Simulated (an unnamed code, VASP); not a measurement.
# Cross-check of BeSnF6 between VASP and the unnamed code, part 2 of 2

Aim: how closely do two programs agree when they are given the same cell, functional and k mesh? The cell is invented: As first built, before any earlier steps moved the atoms or strained the cell (in the runner's words): Be for Ca in the CaSnF6 structure of space group R-3. It may not be a known or stable phase. The two relaxations start from unlike cells of this crystal (the structure described is the unnamed code's start), so only their ends are compared.

VASP 6.6.1 and the unnamed code.

So far: The structure; the unnamed code: relaxation of cell and atoms, LDA.

### Step 3. VASP: relaxation of cell and atoms, LDA

Level of this step: LDA; plane waves and PAW (Be, Sn_d, F); invented cell (VASP).

Its own start cell and the same functional (in two slightly different forms), mesh and smearing now go to VASP, with its own data sets.

Lines of VASP's logs that name or quote its potential files are left out.

Contents of INCAR:

```
SYSTEM = BeSnF6
PREC = Accurate
ENCUT = 600
EDIFF = 1E-07
NELM = 120
ISMEAR = 0
SIGMA = 0.03
LREAL = .FALSE.
ALGO = Normal
GGA = CA
NBANDS = 37
LORBIT = 11
LWAVE = .FALSE.
LCHARG = .FALSE.
ISIF = 3
IBRION = 2
NSW = 80
EDIFFG = -0.005
LASPH = .TRUE.
GGA_COMPAT = .FALSE.
NELMIN = 4
EFERMI = MIDGAP
KPAR = 2
```

Contents of POSCAR:

```
BeSnF6
1.0
    2.3652129621      1.3655566510      4.2545612601
   -2.3652130221      1.3655565469      4.2545612601
    0.0000000601     -2.7311131979      4.2545612601
Be Sn F
1 1 6
Direct
    0.0000000000      0.0000000000      0.0000000000
    0.4999999249      0.4999999249      0.4999999249
    0.6333399724      0.2281889768      0.9053143448
    0.9053142639      0.6333400297      0.2281890005
    0.7718107920      0.0946855623      0.3666599010
    0.0946855859      0.3666598201      0.7718108493
    0.3666598774      0.7718108729      0.0946855049
    0.2281890578      0.9053142875      0.6333399488
```

Contents of KPOINTS:

```
Automatic mesh
0
Gamma
6 6 6
0 0 0
```

The projector-augmented-wave data sets are Be, Sn_d and F (LDA family, release 64).

Launch:

```bash
$ mpirun -np 2 vasp_std
```

Numbers of over 12 decimals in the logs are rounded to 6 here.

Output:

```text
[banner, memory and clock lines left out]
running    2 mpi-ranks, on    1 nodes
 distrk:  each k-point on    1 cores,    2 groups
 distr:  one band on    1 cores,    1 groups

 POSCAR found type information on POSCAR BeSnF
 POSCAR found :  3 types and       8 ions
 LDA part: xc-table for (Slater(with rela. corr.)+CA(PZ))
 , standard interpolation
 POSCAR, INCAR and KPOINTS ok, starting setup
 FFT: planning ... GRIDC
 FFT: planning ... GRID_SOFT
 FFT: planning ... GRID
 WAVECAR not read
 entering main loop
       N       E                     dE             d eps       ncg     rms          rms(c)
DAV:   1     0.765365748470E+03    0.76537E+03   -0.34219E+04  3281   0.230E+03
DAV:   2     0.437608317727E+02   -0.72160E+03   -0.68530E+03  3443   0.649E+02
DAV:   3    -0.447423132556E+02   -0.88503E+02   -0.87797E+02  3246   0.195E+02
DAV:   4    -0.480150034291E+02   -0.32727E+01   -0.32645E+01  3680   0.396E+01
DAV:   5    -0.480779474252E+02   -0.62944E-01   -0.62916E-01  3547   0.585E+00    0.124E+01
DAV:   6    -0.443988027919E+02    0.36791E+01   -0.10777E+01  4608   0.394E+01    0.549E+00
DAV:   7    -0.442941744038E+02    0.10463E+00   -0.69335E-01  4176   0.657E+00    0.250E+00
DAV:   8    -0.442355981758E+02    0.58576E-01   -0.11481E-01  4632   0.302E+00    0.579E-01
DAV:   9    -0.442312982434E+02    0.42999E-02   -0.13955E-02  4640   0.156E+00    0.132E-01
DAV:  10    -0.442313661250E+02   -0.67882E-04   -0.41071E-03  4456   0.513E-01    0.768E-02
DAV:  11    -0.442313707991E+02   -0.46742E-05   -0.12616E-04  4472   0.144E-01    0.418E-02
DAV:  12    -0.442313688397E+02    0.19594E-05   -0.22111E-05  4043   0.362E-02    0.127E-02
DAV:  13    -0.442313690448E+02   -0.20509E-06   -0.90920E-07  4288   0.104E-02    0.262E-03
DAV:  14    -0.442313690260E+02    0.18792E-07   -0.13453E-07  2131   0.598E-03
   1 F= -.44231369E+02 E0= -.44231369E+02  d E =-.442314E+02
 curvature:   0.00 expect dE= 0.000E+00 dE for cont linesearch  0.000E+00
 trial: gam= 0.00000 g(F)=  0.494E-05 g(S)=  0.178E-04 ort = 0.000E+00 (trialstep = 0.100E+01)
 search vector abs. value=  0.227E-04
 bond charge predicted
       N       E                     dE             d eps       ncg     rms          rms(c)
DAV:   1    -0.442314671045E+02   -0.98060E-04   -0.44583E-03  3760   0.575E-01    0.712E-02
DAV:   2    -0.442313958596E+02    0.71245E-04   -0.22234E-04  3392   0.109E-01    0.249E-02
DAV:   3    -0.442313860753E+02    0.97843E-05   -0.24034E-05  4360   0.672E-02    0.924E-03
DAV:   4    -0.442313839853E+02    0.20900E-05   -0.39665E-06  4296   0.411E-02    0.296E-03
DAV:   5    -0.442313838928E+02    0.92497E-07   -0.13116E-06  3411   0.857E-03    0.667E-04
DAV:   6    -0.442313838812E+02    0.11525E-07   -0.42047E-08  2075   0.224E-03
   2 F= -.44231384E+02 E0= -.44231384E+02  d E =-.148553E-04
 trial-energy change:   -0.000015  1 .order   -0.000014   -0.000023   -0.000004
 step:   1.1549(harm=  1.2329)  dis= 0.00023  next Energy=   -44.231384 (dE=-0.152E-04)
 reached required accuracy - stopping structural energy minimisation
```

From OUTCAR (step 3):

```text
ion  position               nearest neighbor table
   1  0.000  0.000  0.000-   7 1.72   6 1.72   5 1.72   3 1.72   4 1.72   8 1.72
   2  0.500  0.500  0.500-   8 1.97   5 1.97   4 1.97   6 1.97   3 1.97   7 1.97
   3  0.633  0.228  0.905-   1 1.72   2 1.97
   4  0.905  0.633  0.228-   1 1.72   2 1.97
   5  0.772  0.095  0.367-   1 1.72   2 1.97
   6  0.095  0.367  0.772-   1 1.72   2 1.97
   7  0.367  0.772  0.095-   1 1.72   2 1.97
   8  0.228  0.905  0.633-   1 1.72   2 1.97

  LATTYP: Found a trigonal (rhomboedric) cell.
 ALAT       =     5.0557164516
 COS(alpha) =     0.5622711326

 Subroutine GETGRP returns: Found  6 space group operations
 (whereof  6 operations were pure point group operations)

The static configuration has the point symmetry S_6 .

 Found     40 irreducible k-points:

   k-points           NKPTS =     40   k-points in BZ     NKDIM =     40   number of bands    NBANDS=     37

   dimension x,y,z NGX =    40 NGY =   40 NGZ =   40
   dimension x,y,z NGXF=    80 NGYF=   80 NGZF=   80

   ENCUT  =  600.0 eV  44.10 Ry    6.64 a.u.  10.10 10.10 10.10*2*pi/ulx,y,z

   NELECT =      58.0000    total number of electrons

 k-points in reciprocal lattice and weights: Automatic mesh
   0.00000000  0.00000000  0.00000000       0.005
   0.16666667 -0.00000000  0.00000000       0.028
   0.33333333  0.00000000  0.00000000       0.028
   0.50000000 -0.00000000  0.00000000       0.014
   0.16666667  0.16666667 -0.00000000       0.028
   0.33333333  0.16666667 -0.00000000       0.028
  -0.33333333  0.00000000 -0.16666667       0.028
   0.50000000  0.16666667 -0.00000000       0.028
   0.50000000 -0.00000000 -0.16666667       0.028
[...]
-0.33333333  0.50000000  0.33333333       0.028
   0.50000000  0.50000000  0.50000000       0.005

 average (electrostatic) potential at core
       1 -33.1203       2-103.6487       3 -76.1040       4 -76.1039       5 -76.1040
       6 -76.1040       7 -76.1040       8 -76.1040

 E-fermi :   2.4896

 k-point     1 :       0.0000    0.0000    0.0000
  band No.  band energies     occupation
    ...
     25      -0.2214      2.00000
     26      -0.2214      2.00000
     27      -0.1942      2.00000
     28      -0.0809      2.00000
     29      -0.0809      2.00000
     30       4.9889      0.00000
     31      10.7761      0.00000
     32      11.5144      0.00000
     33      11.5144      0.00000
     34      12.6861      0.00000
    ...

 k-point     2 :       0.1667   -0.0000    0.0000
  band No.  band energies     occupation
    ...
     25      -0.5074      2.00000
     26      -0.3442      2.00000
     27      -0.2330      2.00000
     28      -0.0918      2.00000
     29      -0.0297      2.00000
     30       5.3245      0.00000
     31      10.8586      0.00000
     32      11.1513      0.00000
     33      11.5154      0.00000
     34      13.4400      0.00000
    ...

 k-point     3 :       0.3333    0.0000    0.0000
  band No.  band energies     occupation
    ...
     25      -0.5778      2.00000
     26      -0.4856      2.00000
     27      -0.2476      2.00000
     28      -0.1447      2.00000
     29      -0.0760      2.00000
     30       5.9219      0.00000
     31      10.4011      0.00000
     32      11.3148      0.00000
     33      11.8292      0.00000
     34      13.6759      0.00000
    ...

  Total       -0.0276003     -0.0276003      0.0106773     -0.0000000      0.0000000      0.0000000
  in kB       -0.5361418     -0.5361420      0.2074080     -0.0000009      0.0000000      0.0000000
  external PRESSURE =      -0.2882919 kB  Pullay stress =       0.0000000 kB

  energy-cutoff  :      600.00
  volume of cell :       82.48
      direct lattice vectors                 reciprocal lattice vectors
     2.365259822  1.365583706  4.255949872     0.211393261  0.122047941  0.078321724
    -2.365259882  1.365583601  4.255949872    -0.211393267  0.122047932  0.078321724
     0.000000061 -2.731167307  4.255949872     0.000000005 -0.244095872  0.078321724

 POSITION                                       TOTAL-FORCE (eV/Angst)
 -----------------------------------------------------------------------------------
     -2.36526     -1.36558      8.51190         0.000000     -0.000000      0.000000
      0.00000     -0.00000      6.38392         0.000000     -0.000000      0.000000
      0.95818     -1.29624      7.51959        -0.002644     -0.000131     -0.001216
      0.64349      1.47793      7.51959         0.001436     -0.002225     -0.001216
      1.60167      0.18169      5.24826        -0.001209     -0.002356      0.001216
     -0.64349     -1.47793      5.24826        -0.001436      0.002225      0.001216
     -0.95818      1.29624      5.24826         0.002644      0.000131      0.001216
     -1.60167     -0.18169      7.51959         0.001209      0.002356     -0.001216
 -----------------------------------------------------------------------------------
    total drift:                               -0.000001     -0.000000      0.010395

  FREE ENERGIE OF THE ION-ELECTRON SYSTEM (eV)
  ---------------------------------------------------
  free  energy   TOTEN  =       -44.2313838812 eV

  energy  without entropy=      -44.2313838812  energy(sigma->0) =      -44.23138388

 reached required accuracy - stopping structural energy minimisation

 total charge
# of ion       s       p       d       tot
------------------------------------------
    1        0.321   0.600   0.000   0.921
    2        0.829   1.059  10.442  12.330
    3        1.726   4.380   0.000   6.106
    4        1.726   4.380   0.000   6.106
    5        1.726   4.380   0.000   6.106
    6        1.726   4.380   0.000   6.106
    7        1.726   4.380   0.000   6.106
    8        1.726   4.380   0.000   6.106
--------------------------------------------------
tot         11.505  27.937  10.442  49.884

[... 3 further parts left out ...]
```

CONTCAR:

```
BeSnF6
   1.00000000000000
     2.3652598219230825    1.3655837061440848    4.2559498724538978
    -2.3652598824411832    1.3655836011466631    4.2559498724538853
     0.0000000606181361   -2.7311673072907485    4.2559498724538916
  Be              Sn              F
     1     1     6
Direct
     0.0000000000000000    1.0000000000000000    1.0000000000000000
     0.4999999249000027    0.4999999249000027    0.4999999249000027
     0.6332960773641204    0.2281905805818129    0.9053545606394144
     0.9053544797394202    0.6332961346641198    0.2281906042818166
     0.7718091882181821    0.0946453464605832    0.3667037960358797
     0.0946453700605852    0.3667037151358783    0.7718092455181886
     0.3667037724358778    0.7718092691181835    0.0946452890605820
     0.2281906615818161    0.9053545033394150    0.6332960537641185
```

### Step 4. Comparison

Known differences besides the potentials themselves: the two LDA forms differ slightly; the cutoff is 420 eV in the unnamed code and 600 eV in VASP; VASP's log shows a relativistic correction to its local exchange, the unnamed code's none; the unnamed code adds a Pulay correction to the stress that steers its cell, VASP none. Total energies have different zeros and are not compared.

Compared:

| quantity | unnamed code | VASP | difference |
| --- | --- | --- | --- |
| volume (Å³) | 82.94 | 82.48 | +0.56 % |
| edge a after relaxation, in the typed setting (Å) | 5.056 | 5.057 | -0.01 % |

### Step 5. What came out

- difference in volume (relaxation of cell and atoms, LDA): 0.56 %

The difference in volume is 0.56 % (relaxation of cell and atoms, LDA), within the 1.2 % picked in this series as the mark of a large difference, as far as the stopping tolerances let one tell. How closely two codes agree says nothing of how well the functional describes the real material.

[Lines on the potential files, build, host, timing and source positions are cut from VASP's logs without a mark.]

[Logs are printed without paths, hosts, clocks, repeated set-up lines and the standing remarks that a program may print on its own settings, such as how far it seeks lower states.]

[Hosts, paths, dates, database ids (printed as entryN), source tags and the programs' standing remarks are cut or masked in the printed files.]

[VASP runs that did not converge can be left out without a line of their own.]
